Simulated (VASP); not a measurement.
# A VASP study of Ti3Sn (LDA): structure first, properties next

What structure does Ti3Sn take at this level, and what are its properties? The steps: full relaxation (LDA), second relaxation, single point with fields (LDA), band structure (LDA), total and projected DOS (LDA) and field gradients at the nuclei (LDA). The start is a computed cell from the Materials Project.

Main program and level: VASP 6.6.1; LDA; plane waves and PAW (Ti_sv, Sn_d).

### 1. Starting point

Before any relaxation, the start is as follows. The structure is orthorhombic, space group Cmcm (No. 63). The conventional cell has a = 5.733 Å, b = 10.497 Å, c = 4.741 Å, α = 90.00°, β = 90.00°, γ = 90.00°. Nearest to Ti lie 4 Sn at 2.87 Å and 8 Ti at 2.96 to 2.99 Å. Nearest to Ti lie 8 Ti at 2.77 to 2.99 Å and 4 Sn at 2.93 to 3.05 Å. Nearest to Sn lie 12 Ti at 2.87 to 3.05 Å. Farther neighbours are not listed.

Structure file:

```xyz
8
Lattice="2.8664 -5.2485 0.0000 2.8664 5.2485 0.0000 0.0000 0.0000 4.7414" Properties=species:S:1:pos:R:3 pbc="T T T"
Ti    2.8664    3.3689    3.5561
Ti    2.8664   -3.3689    1.1854
Ti    1.3827    0.7685    3.5561
Ti    1.3827   -0.7685    1.1854
Ti    4.3500   -0.7685    1.1854
Ti    4.3500    0.7685    3.5561
Sn    2.8664   -1.7562    3.5561
Sn    2.8664    1.7562    1.1854
```

### 2. Full relaxation (LDA)

Properties are meant for the cell that this level of theory prefers, so cell and atoms are relaxed first (ISIF = 3) until forces and stress are small; EDIFFG sets the threshold. LDA, the lowest rung, knows the local density alone.

File INCAR:

```
SYSTEM = Ti3Sn
PREC = Accurate
ENCUT = 400
EDIFF = 1E-06
NELM = 100
ISMEAR = 1
SIGMA = 0.2
LREAL = .FALSE.
ALGO = Normal
GGA = CA
NBANDS = 62
LASPH = .TRUE.
LORBIT = 11
LWAVE = .FALSE.
LCHARG = .FALSE.
KPAR = 4
IBRION = 2
NSW = 60
ISIF = 3
EDIFFG = -0.01
```

File POSCAR:

```
Ti3Sn
1.0
    2.8663782700     -5.2485497200      0.0000000000
    2.8663782700      5.2485497200      0.0000000000
    0.0000000000      0.0000000000      4.7414388800
Ti Sn
6 2
Direct
    0.1790675500      0.8209324500      0.7500000000
    0.8209324500      0.1790675500      0.2500000000
    0.1679894900      0.3144041700      0.7500000000
    0.3144041700      0.1679894900      0.2500000000
    0.8320105100      0.6855958300      0.2500000000
    0.6855958300      0.8320105100      0.7500000000
    0.6673000700      0.3326999300      0.7500000000
    0.3326999300      0.6673000700      0.2500000000
```

File KPOINTS:

```
Automatic mesh
0
Gamma
5 5 5
0 0 0
```

PAW data sets: Ti_sv and Sn_d (LDA family, release 64).

Command:

```
$ mpirun -np 4 vasp_std
```

Output:

```text
[banner, memory and clock lines left out]
running    4 mpi-ranks, on    1 nodes
 distrk:  each k-point on    1 cores,    4 groups
 distr:  one band on    1 cores,    1 groups

 POSCAR found type information on POSCAR TiSn
 POSCAR found :  2 types and       8 ions
 LDA part: xc-table for (Slater(with rela. corr.)+CA(PZ))
 , standard interpolation
 POSCAR, INCAR and KPOINTS ok, starting setup
 FFT: planning ... GRIDC
 FFT: planning ... GRID_SOFT
 FFT: planning ... GRID
 WAVECAR not read
 entering main loop
       N       E                     dE             d eps       ncg     rms          rms(c)
DAV:   1     0.126682796540E+04    0.12668E+04   -0.42229E+04  3380   0.196E+03
DAV:   2     0.137285426656E+03   -0.11295E+04   -0.11081E+04  3348   0.607E+02
DAV:   3    -0.424889614448E+02   -0.17977E+03   -0.17401E+03  4282   0.214E+02
DAV:   4    -0.681746804140E+02   -0.25686E+02   -0.24985E+02  4840   0.686E+01
DAV:   5    -0.701711919224E+02   -0.19965E+01   -0.19874E+01  5272   0.167E+01    0.211E+01
DAV:   6    -0.630596359948E+02    0.71116E+01   -0.35705E+01  4438   0.319E+01    0.485E+00
DAV:   7    -0.631226751502E+02   -0.63039E-01   -0.40080E+00  4712   0.119E+01    0.465E+00
DAV:   8    -0.630184580177E+02    0.10422E+00   -0.13258E+00  4736   0.653E+00    0.340E+00
DAV:   9    -0.629812679832E+02    0.37190E-01   -0.51938E-01  4624   0.439E+00    0.111E+00
DAV:  10    -0.629784508558E+02    0.28171E-02   -0.10468E-01  4408   0.243E+00    0.351E-01
DAV:  11    -0.629792365477E+02   -0.78569E-03   -0.17768E-02  4400   0.900E-01    0.819E-02
DAV:  12    -0.629795031669E+02   -0.26662E-03   -0.12440E-03  5480   0.206E-01    0.264E-02
DAV:  13    -0.629794964299E+02    0.67370E-05   -0.10981E-04  4728   0.536E-02    0.165E-02
DAV:  14    -0.629794972403E+02   -0.81041E-06   -0.17622E-05  4568   0.252E-02    0.525E-03
DAV:  15    -0.629794967807E+02    0.45964E-06   -0.47697E-06  3520   0.148E-02
   1 F= -.62979497E+02 E0= -.62986427E+02  d E =-.629795E+02
 curvature:   0.00 expect dE= 0.000E+00 dE for cont linesearch  0.000E+00
 trial: gam= 0.00000 g(F)=  0.312E-02 g(S)=  0.834E+00 ort = 0.000E+00 (trialstep = 0.100E+01)
 search vector abs. value=  0.837E+00
 bond charge predicted
       N       E                     dE             d eps       ncg     rms          rms(c)
DAV:   1    -0.813018711688E+02   -0.18322E+02   -0.45909E+02  4310   0.162E+02    0.332E+01
DAV:   2    -0.647568729517E+02    0.16545E+02   -0.78587E+01  4296   0.613E+01    0.125E+01
DAV:   3    -0.629725109267E+02    0.17844E+01   -0.17188E+01  4398   0.263E+01    0.722E+00
DAV:   4    -0.629074389116E+02    0.65072E-01   -0.79668E+00  4694   0.141E+01    0.487E+00
DAV:   5    -0.628153753008E+02    0.92064E-01   -0.22771E+00  4446   0.787E+00    0.133E+00
DAV:   6    -0.628617953464E+02   -0.46420E-01   -0.69632E-01  4674   0.391E+00    0.151E+00
DAV:   7    -0.629424322723E+02   -0.80637E-01   -0.23016E-01  5056   0.167E+00    0.150E+00
DAV:   8    -0.629655431822E+02   -0.23111E-01   -0.80036E-02  4726   0.153E+00    0.558E-01
DAV:   9    -0.629612539418E+02    0.42892E-02   -0.27602E-02  4334   0.900E-01    0.231E-01
DAV:  10    -0.629614709147E+02   -0.21697E-03   -0.23354E-03  5116   0.346E-01    0.775E-02
DAV:  11    -0.629613997183E+02    0.71196E-04   -0.38112E-04  4612   0.107E-01    0.331E-02
DAV:  12    -0.629613856281E+02    0.14090E-04   -0.64368E-05  4422   0.404E-02    0.836E-03
DAV:  13    -0.629613840163E+02    0.16118E-05   -0.11747E-05  3904   0.200E-02    0.233E-03
DAV:  14    -0.629613841205E+02   -0.10420E-06   -0.92546E-07  2258   0.660E-03
   2 F= -.62961384E+02 E0= -.62967032E+02  d E =0.181127E-01
[... from here on, the cycles between the ionic steps are left out ...]
   3 F= -.63197676E+02 E0= -.63204095E+02  d E =-.218179E+00
   4 F= -.63197691E+02 E0= -.63204099E+02  d E =-.218194E+00
   5 F= -.63198767E+02 E0= -.63205153E+02  d E =-.107548E-02
   6 F= -.63199138E+02 E0= -.63205501E+02  d E =-.144717E-02
   7 F= -.63199142E+02 E0= -.63205507E+02  d E =-.145103E-02
   8 F= -.63199278E+02 E0= -.63205635E+02  d E =-.135790E-03
   9 F= -.63199287E+02 E0= -.63205645E+02  d E =-.144524E-03
 curvature:  -0.26 expect dE=-0.389E-04 dE for cont linesearch -0.516E-06
 trial: gam= 0.46178 g(F)=  0.293E-04 g(S)=  0.122E-03 ort =-0.295E-04 (trialstep = 0.105E+01)
 search vector abs. value=  0.217E-03
 bond charge predicted
       N       E                     dE             d eps       ncg     rms          rms(c)
DAV:   1    -0.631998302015E+02   -0.54405E-03   -0.56294E-02  3994   0.230E+00    0.228E-01
DAV:   2    -0.631996128501E+02    0.21735E-03   -0.10628E-02  3622   0.697E-01    0.129E-01
DAV:   3    -0.631994198145E+02    0.19304E-03   -0.19922E-03  4650   0.370E-01    0.929E-02
DAV:   4    -0.631993449741E+02    0.74840E-04   -0.13467E-03  4688   0.307E-01    0.508E-02
DAV:   5    -0.631993204907E+02    0.24483E-04   -0.23766E-04  4720   0.117E-01    0.144E-02
DAV:   6    -0.631993261439E+02   -0.56532E-05   -0.39728E-05  4976   0.328E-02    0.110E-02
DAV:   7    -0.631993288235E+02   -0.26796E-05   -0.84417E-06  4076   0.141E-02    0.356E-03
DAV:   8    -0.631993290240E+02   -0.20053E-06   -0.13583E-06  2348   0.711E-03
  10 F= -.63199329E+02 E0= -.63205649E+02  d E =-.424327E-04
 trial-energy change:   -0.000042  1 .order   -0.000051   -0.000144    0.000042
 step:   0.7513(harm=  0.8126)  dis= 0.00075  next Energy=   -63.199335 (dE=-0.485E-04)
 reached required accuracy - stopping structural energy minimisation
```

The job ended after 2.1 min (4 MPI ranks of AMD EPYC 9R45, shared host; peak memory 1 GiB).

The logs omit lines about the potential files and the build; timing stands in the text.

Parts of OUTCAR (step 2):

```text
ion  position               nearest neighbor table
   1  0.179  0.821  0.750-   8 2.87   8 2.87   7 2.87   7 2.87
   2  0.821  0.179  0.250-   7 2.87   7 2.87   8 2.87   8 2.87
   3  0.168  0.314  0.750-   6 2.77   4 2.83   4 2.83   7 2.93   8 2.97   8 2.97   7 3.05
   4  0.314  0.168  0.250-   5 2.77   3 2.83   3 2.83   8 2.93   7 2.97   7 2.97   8 3.05
   5  0.832  0.686  0.250-   4 2.77   6 2.83   6 2.83   8 2.93   7 2.97   7 2.97   8 3.05
   6  0.686  0.832  0.750-   3 2.77   5 2.83   5 2.83   7 2.93   8 2.97   8 2.97   7 3.05
   7  0.667  0.333  0.750-   2 2.87   2 2.87   1 2.87   1 2.87   3 2.93   6 2.93   5 2.97   4 2.97
                             5 2.97   4 2.97   3 3.05   6 3.05
   8  0.333  0.667  0.250-   1 2.87   1 2.87   2 2.87   2 2.87   4 2.93   5 2.93   3 2.97   3 2.97
                             6 2.97   6 2.97   4 3.05   5 3.05

  LATTYP: Found a base centered orthorhombic cell.
 ALAT       =     5.7327565400
 B/A-ratio  =     1.8310736496
 C/A-ratio  =     0.8270783605

 Subroutine GETGRP returns: Found  8 space group operations
 (whereof  4 operations were pure point group operations)

The static configuration has the point symmetry C_2h.
 The point group associated with its full space group is D_2h.

 Found     27 irreducible k-points:

   k-points           NKPTS =     27   k-points in BZ     NKDIM =     27   number of bands    NBANDS=     62

   dimension x,y,z NGX =    40 NGY =   40 NGZ =   32
   dimension x,y,z NGXF=    80 NGYF=   80 NGZF=   64

   ENCUT  =  400.0 eV  29.40 Ry    5.42 a.u.   9.75  9.75  7.73*2*pi/ulx,y,z

   NELECT =     100.0000    total number of electrons

 k-points in reciprocal lattice and weights: Automatic mesh
   0.00000000  0.00000000  0.00000000       0.008
   0.20000000 -0.00000000  0.00000000       0.032
   0.40000000 -0.00000000  0.00000000       0.032
   0.20000000  0.20000000  0.00000000       0.016
   0.40000000  0.20000000  0.00000000       0.032
  -0.40000000  0.20000000  0.00000000       0.032
  -0.20000000  0.20000000  0.00000000       0.016
   0.40000000  0.40000000  0.00000000       0.016
  -0.40000000  0.40000000  0.00000000       0.016
[...]
0.40000000  0.40000000  0.40000000       0.032
  -0.40000000  0.40000000  0.40000000       0.032

 average (electrostatic) potential at core
       1 -70.6233       2 -70.6233       3 -70.4973       4 -70.4973       5 -70.4973
       6 -70.4973       7 -96.2282       8 -96.2282

 E-fermi :   9.9276

 k-point     1 :       0.0000    0.0000    0.0000
  band No.  band energies     occupation
    ...
     46       8.6622      2.00000
     47       8.9074      2.00000
     48       8.9087      2.00000
     49       9.3153      2.00013
     50       9.5467      2.02150
     51      10.0574      0.11840
     52      10.2730     -0.03478
     53      10.3913     -0.00502
     54      10.8053     -0.00000
     55      10.9524     -0.00000
    ...

 k-point     2 :       0.2000   -0.0000    0.0000
  band No.  band energies     occupation
    ...
     46       8.7879      2.00000
     47       8.8736      2.00000
     48       9.1914      2.00000
     49       9.5013      2.01021
     50       9.5310      2.01689
     51      10.3200     -0.01805
     52      10.3311     -0.01510
     53      10.3884     -0.00531
     54      10.7082     -0.00000
     55      10.9296     -0.00000
    ...

 k-point     3 :       0.4000   -0.0000    0.0000
  band No.  band energies     occupation
    ...
     45       8.8961      2.00000
     46       9.1174      2.00000
     47       9.1751      2.00000
     48       9.3830      2.00081
     49       9.4628      2.00489
     50      10.0202      0.30201
     51      10.2787     -0.03240
     52      10.5588     -0.00008
     53      10.5704     -0.00005
     54      10.8563     -0.00000
    ...

  Total       -0.0136716      0.0279758      0.0724834      0.0000000     -0.0000000      0.0000000
  in kB       -0.1634990      0.3345636      0.8668331      0.0000000     -0.0000000      0.0000000
  external PRESSURE =       0.3459659 kB  Pullay stress =       0.0000000 kB

  energy-cutoff  :      400.00
  volume of cell :      133.97
      direct lattice vectors                 reciprocal lattice vectors
     2.809392156 -5.140254893 -0.000000000     0.177974442 -0.097271441  0.000000000
     2.809392156  5.140254893  0.000000000     0.177974442  0.097271441 -0.000000000
     0.000000000  0.000000000  4.638597305     0.000000000 -0.000000000  0.215582413

 POSITION                                       TOTAL-FORCE (eV/Angst)
 -----------------------------------------------------------------------------------
      2.80939      3.31284      3.47895         0.000000      0.006833      0.000000
      2.80939     -3.31284      1.15965         0.000000     -0.006833     -0.000000
      1.34967      0.74723      3.47895         0.007967      0.000388      0.000000
      1.34967     -0.74723      1.15965         0.007967     -0.000388     -0.000000
      4.26912     -0.74723      1.15965        -0.007967     -0.000388     -0.000000
      4.26912      0.74723      3.47895        -0.007967      0.000388      0.000000
      2.80939     -1.72083      3.47895         0.000000     -0.003886     -0.000000
      2.80939      1.72083      1.15965         0.000000      0.003886      0.000000
 -----------------------------------------------------------------------------------
    total drift:                                0.000000     -0.000000      0.000000

  FREE ENERGIE OF THE ION-ELECTRON SYSTEM (eV)
  ---------------------------------------------------
  free  energy   TOTEN  =       -63.1993290240 eV

  energy  without entropy=      -63.2182891518  energy(sigma->0) =      -63.20564907

 reached required accuracy - stopping structural energy minimisation

 total charge
# of ion       s       p       d       tot
------------------------------------------
    1        2.212   6.137   1.990  10.339
    2        2.212   6.137   1.990  10.339
    3        2.224   6.121   2.015  10.360
    4        2.224   6.121   2.015  10.360
    5        2.224   6.121   2.015  10.360
    6        2.224   6.121   2.015  10.360
    7        1.121   1.518  10.028  12.667
    8        1.121   1.518  10.028  12.667
--------------------------------------------------
tot         15.564  39.793  32.094  87.450

[... 3 further parts left out ...]
```

CONTCAR:

```
Ti3Sn
   1.00000000000000
     2.8093921561891428   -5.1402548933174685   -0.0000000000000000
     2.8093921561891428    5.1402548933174685    0.0000000000000000
     0.0000000000000000    0.0000000000000000    4.6385973048993350
  Ti              Sn
     6     2
Direct
     0.1777548326146959    0.8222451673853040    0.7500000000000000
     0.8222451673853040    0.1777548326146959    0.2500000000000000
     0.1675220510655520    0.3128911877004639    0.7500000000000000
     0.3128911877004639    0.1675220510655520    0.2500000000000000
     0.8324779489344478    0.6871088122995359    0.2500000000000000
     0.6871088122995359    0.8324779489344478    0.7500000000000000
     0.6673876590774104    0.3326123409225898    0.7500000000000000
     0.3326123409225898    0.6673876590774104    0.2500000000000000
```

The k-mesh is coarse for a metal. The run keeps the 8 symmetry operations of its start, so it cannot find a distortion of lower symmetry.

The steps of the relaxation:

| step | energy less that of the first step (eV) | largest force (eV/Å) | pressure (GPa) | volume (Å³) |
| --- | --- | --- | --- | --- |
| 1 | 0.0000 | 0.1392 | -7.62 | 142.66 |
| 2 | 0.0181 | 0.0755 | 9.80 | 125.85 |
| 3 | -0.2182 | 0.0907 | -0.07 | 134.08 |
| 4 | -0.2182 | 0.0896 | 0.08 | 133.92 |
| 5 | -0.2193 | 0.0504 | 0.08 | 133.92 |
| 6 | -0.2196 | 0.0142 | 0.08 | 133.93 |
| 7 | -0.2196 | 0.0140 | 0.09 | 133.93 |
| 8 | -0.2198 | 0.0102 | -0.08 | 134.12 |
| 9 | -0.2198 | 0.0094 | -0.09 | 134.08 |
| 10 | -0.2198 | 0.0080 | 0.03 | 133.97 |

| conventional cell, symmetrised | before | after | change |
| --- | --- | --- | --- |
| a (Å) | 5.733 | 5.619 | -2.0 % |
| b (Å) | 10.497 | 10.281 | -2.1 % |
| c (Å) | 4.741 | 4.639 | -2.2 % |
| volume (Å³/atom) | 17.83 | 16.75 | -6.1 % |

The atoms that moved most (Å, as changes of fractional coordinates times the final cell):

| atom | dx | dy | dz | length |
| --- | --- | --- | --- | --- |
| Ti1 | 0.000 | 0.013 | 0.000 | 0.013 |
| Ti2 | 0.000 | -0.013 | 0.000 | 0.013 |
| Ti3 | -0.006 | -0.005 | 0.000 | 0.008 |
| Ti4 | -0.006 | 0.005 | 0.000 | 0.008 |
| Ti5 | 0.006 | 0.005 | 0.000 | 0.008 |
| Ti6 | 0.006 | -0.005 | 0.000 | 0.008 |

The relaxed structure:

```xyz
8
Lattice="2.8094 -5.1403 0.0000 2.8094 5.1403 0.0000 0.0000 0.0000 4.6386" Properties=species:S:1:pos:R:3 pbc="T T T"
Ti    2.8094    3.3128    3.4789
Ti    2.8094   -3.3128    1.1596
Ti    1.3497    0.7472    3.4789
Ti    1.3497   -0.7472    1.1596
Ti    4.2691   -0.7472    1.1596
Ti    4.2691    0.7472    3.4789
Sn    2.8094   -1.7208    3.4789
Sn    2.8094    1.7208    1.1596
```

This step gave:

```yaml
electrons: 100
bands: 62
irreducible_k_points: 27
symmetry_operations: 8
free_energy_toten: -63.1993 eV
energy_at_zero_smearing: -63.2056 eV
fermi_energy: 9.928 eV
pressure: 0.03460 GPa
metallic: yes
scf_cycles_over_all_ionic_steps: 92
```

It ends with a largest force of 0.008 eV/Å and a pressure of 0.03 GPa.

(Continued in part 2 of 5.)

[Lines on the potential files, build, host, timing and source positions are cut from VASP's logs without a mark.]

[Logs are printed without paths, hosts, clocks, repeated set-up lines and the standing remarks that a program may print on its own settings, such as how far it seeks lower states.]

[Hosts, paths, dates, database ids (printed as entryN), source tags and the programs' standing remarks are cut or masked in the printed files.]

[A measured line is paired with the nearest computed mode of its activity, which favours agreement.]

[In band tables of VASP the shares of atoms and orbitals are scaled to a sum of 1 inside the atoms' spheres.]
